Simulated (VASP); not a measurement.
Given:

```
SrSe
1.0
    0.00000     3.13482     3.13482
    3.13482     0.00000     3.13482
    3.13482     3.13482     0.00000
Sr Se
1 1
Direct
  0.00000   0.00000   0.00000
  0.50000   0.50000   0.50000
```

All values below come from SCAN meta-GGA, VASP's PBE PAW potentials (set 64) (plane waves; VASP 6.6.1). Settings: 520 eV cut-off, 8×8×8 Γ-centred mesh, tetrahedra with Blöchl corrections, potentials Sr_sv Se.

**Question.** What does the run give for the energy per atom (σ→0), band gap (over mesh and band path) with the smallest direct gap where there is one?

**Answer.** 
```json
{
 "band gap (over mesh and band path)": "2.64 eV",
 "smallest direct gap (over mesh and band path)": "3.23 eV",
 "energy per atom (σ→0)": "-2269.3 kJ/mol of atoms"
}
```

Total energies compare only between runs with the same potentials, cut-off and functional.

The compound is SrSe in the rock salt structure. It was relaxed first.
